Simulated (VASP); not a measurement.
# Ti2TeS (P-6m2) in VASP: notebook, part 2 of 2

VASP 6.6.1.

## Step 3: Relaxation of cell and atoms, PBE

This run uses another cell than the first one, of 20.60 Å³/atom, 1.034 times its volume.

INCAR reads:

```
SYSTEM = Ti2TeS
PREC = Normal
ENCUT = 520
EDIFF = 1E-4
ISMEAR = 0
SIGMA = 0.15
LREAL = .FALSE.
LASPH = .TRUE.
NELM = 60
ALGO = Fast
ISIF = 3
LWAVE = .FALSE.
LCHARG = .FALSE.
GGA = PE
IBRION = 2
NSW = 24
EDIFFG = -0.08
```

KPOINTS reads:

```
Automatic mesh
0
G
  5 5 2
  0 0 0
```

POSCAR reads:

```
Ti2TeS
1.0
    3.6000000000      0.0000000000      0.0000000000
   -1.8000000000      3.1176914500      0.0000000000
    0.0000000000      0.0000000000      7.3400000000
Ti Te S
2 1 1
Direct
    0.3333333300      0.6666666700      0.7300000000
    0.3333333300      0.6666666700      0.2700000000
    0.0000000000      0.0000000000      0.0000000000
    0.0000000000      0.0000000000      0.5000000000
```

Potentials or basis: VASP PAW PBE potentials, release 64 (Ti_sv, Te, S).

Command:

```console
cat potpaw_PBE.64/Ti_sv/POTCAR potpaw_PBE.64/Te/POTCAR potpaw_PBE.64/S/POTCAR > POTCAR
mpirun -np 1 vasp_std > vasp.out
```

OUTCAR:

```text
SYSTEM = Ti2TeS
   PREC = Normal
   ENCUT = 520
   EDIFF = 1E-4
   ISMEAR = 0
   LREAL = .FALSE.
   LASPH = .TRUE.
   NELM = 60
   ISIF = 3
   GGA = PE
   IBRION = 2
   NSW = 24
   EDIFFG = -0.08

 ion  position               nearest neighbor table
   1  0.333  0.667  0.730-   4 2.68   4 2.68   4 2.68   3 2.87   3 2.87   3 2.87
   2  0.333  0.667  0.270-   4 2.68   4 2.68   4 2.68   3 2.87   3 2.87   3 2.87
   3  0.000  0.000  0.000-   1 2.87   2 2.87   1 2.87   2 2.87   1 2.87   2 2.87
   4  0.000  0.000  0.500-   1 2.68   2 2.68   1 2.68   2 2.68   1 2.68   2 2.68

  LATTYP: Found a hexagonal cell.
 ALAT       =     3.6000000000
 C/A-ratio  =     2.0388888889

  Lattice vectors:

 A1 = (   3.6000000000,   0.0000000000,   0.0000000000)
 A2 = (  -1.8000000000,   3.1176914500,   0.0000000000)
 A3 = (   0.0000000000,   0.0000000000,   7.3400000000)

[... 209 lines left out ...]
 cond. band min:      10.9699261644   @ k =   0.0000   0.0000   0.5000
 fundamental gap:      0.0891285692
 Fermi energy:        10.9513051854

 k-point     1 :       0.0000    0.0000    0.0000
  band No.  band energies     occupation
      1     -46.1656      2.00000
      2     -46.1479      2.00000
      3     -22.7025      2.00000
      4     -22.5009      2.00000
      5     -22.3699      2.00000
      6     -22.3699      2.00000
[... 390 lines left out ...]
--------------------------------------- Ionic step        6  -------------------------------------------

 number of electron      36.0000025 magnetization

 Free energy of the ion-electron system (eV)
  ---------------------------------------------------
  ext. energy  EPLUGINS =         0.00000000
  ---------------------------------------------------
  free energy    TOTEN  =       -26.85723797 eV

  energy without entropy =      -26.84349557  energy(sigma->0) =      -26.85036677

 E-fermi :   9.7025     XC(G=0): -11.2507

 val. band max:        9.6472379513   @ k =   0.0000   0.0000   0.0000
 cond. band min:       9.7130352116   @ k =   0.0000   0.0000   0.5000
 fundamental gap:      0.0657972603
 Fermi energy:         9.7024620458

 k-point     1 :       0.0000    0.0000    0.0000
  band No.  band energies     occupation
      1     -47.6670      2.00000
      2     -47.6550      2.00000
      3     -24.1241      2.00000
      4     -23.9844      2.00000
      5     -23.8616      2.00000
      6     -23.8616      2.00000
[... 270 lines left out ...]
  FREE ENERGIE OF THE ION-ELECTRON SYSTEM (eV)
  ---------------------------------------------------
  free  energy   TOTEN  =       -26.8572379716 eV

  energy  without entropy=      -26.8434955667  energy(sigma->0) =      -26.85036677

 reached required accuracy - stopping structural energy minimisation
```

OSZICAR:

```text
N       E                     dE             d eps       ncg     rms          rms(c)
DAV:   1     0.396288033416E+03    0.39629E+03   -0.17735E+04   440   0.173E+03
DAV:   2     0.235713519585E+02   -0.37272E+03   -0.36844E+03   446   0.497E+02
DAV:   3    -0.253106035018E+02   -0.48882E+02   -0.48570E+02   760   0.150E+02
[... 104 lines left out ...]
RMM:   5    -0.268567513836E+02   -0.18712E-03   -0.55604E-03   574   0.519E-01    0.315E-02
RMM:   6    -0.268569295332E+02   -0.17815E-03   -0.27707E-03   528   0.302E-01    0.222E-02
RMM:   7    -0.268570792808E+02   -0.14975E-03   -0.17832E-03   399   0.200E-01    0.228E-02
RMM:   8    -0.268571604902E+02   -0.81209E-04   -0.10604E-03   386   0.161E-01    0.155E-02
RMM:   9    -0.268572379716E+02   -0.77481E-04   -0.96232E-04   398   0.141E-01
   6 F= -.26857238E+02 E0= -.26850367E+02  d E =-.262692E-01
```

CONTCAR:

```text
Ti2TeS
   1.00000000000000
     3.4685454120961228    0.0000000000000000    0.0000000000000000
    -1.7342727060480614    3.0038484378266048   -0.0000000000000000
     0.0000000000000000    0.0000000000000000    6.9391832064718137
  Ti              Te              S
     2     1     1
Direct
     0.3333333300000021    0.6666666699999979    0.7218096634913101
     0.3333333300000021    0.6666666699999979    0.2781903365086899
     0.0000000000000000    0.0000000000000000    1.0000000000000000
     0.0000000000000000    0.0000000000000000    0.5000000000000000

  0.00000000E+00  0.00000000E+00  0.00000000E+00
  0.00000000E+00  0.00000000E+00  0.00000000E+00
  0.00000000E+00  0.00000000E+00  0.00000000E+00
  0.00000000E+00  0.00000000E+00  0.00000000E+00
```

Wall time 61 s (1 thread of AMD EPYC 9R14 (Zen 4), shared host); peak memory 0.13 GiB.

Results:

```
Free energy                            : -26.8572 eV
Relaxed volume                         : 18.07 Å³/atom
Relaxed cell                           : a = 3.469 Å, b = 3.469 Å, c = 6.939 Å, α = 90.00°, β = 90.00°, γ = 120.00°
Space group after relaxing (to 0.05 Å) : P-6m2 (No. 187)
Energy gained by relaxing              : 119.1 meV/atom
Ionic steps                            : 6
Pressure after relaxing                : -0.5 GPa
Largest force after relaxing           : 0.013 eV/Å
Band gap on the k mesh                 : none (metal or under the smearing width)
```

Forces on the atoms (eV/Å):
```
Ti   0.000  0.000 -0.013
Ti   0.000  0.000  0.013
Te   0.000  0.000  0.000
S    0.000  0.000  0.000
```

The path:
| step | energy change (eV) | largest force (eV/Å) | pressure (GPa) | volume (Å³) |
| --- | --- | --- | --- | --- |
| 1 | 0.0000 | 0.5768 | -11.89 | 82.38 |
| 2 | -0.1893 | 0.4872 | 13.15 | 65.44 |
| 3 | -0.4501 | 0.5951 | 0.39 | 72.18 |
| 4 | -0.4500 | 0.5951 | -0.31 | 72.37 |
| 5 | -0.4716 | 0.2347 | -0.50 | 72.33 |
| 6 | -0.4763 | 0.0126 | -0.49 | 72.30 |

Final structure:
```cif
data_structure
_symmetry_space_group_name_H-M 'P 1'
_symmetry_Int_Tables_number 1
_cell_length_a 3.4685
_cell_length_b 3.4685
_cell_length_c 6.9392
_cell_angle_alpha 90.000
_cell_angle_beta 90.000
_cell_angle_gamma 120.000
_cell_volume 72.30
loop_
_atom_site_label
_atom_site_type_symbol
_atom_site_fract_x
_atom_site_fract_y
_atom_site_fract_z
_atom_site_occupancy
Ti1 Ti 0.33333 0.66667 0.72181 1
Ti2 Ti 0.33333 0.66667 0.27819 1
Te1 Te 0.00000 0.00000 0.00000 1
S1 S 0.00000 0.00000 0.50000 1
```

Levels at points of the mesh, in eV from the Fermi level:
```tsv
k point	band 15	band 16	band 17	band 18	band 19	band 20	band 21	band 22
(0.00, 0.00, 0.00)	-1.86	-1.18	-1.18	-0.06	-0.06	0.99	0.99	1.43
(0.00, 0.00, 0.50)	-1.11	-1.11	-0.69	0.01	0.01	0.31	0.31	0.85
```

Caveat: the k mesh is coarse (spacing up to 0.43 Å⁻¹), so the values aren't converged; the relaxation stopped at a loose force limit of 0.08 eV/Å, so its end isn't a converged minimum.
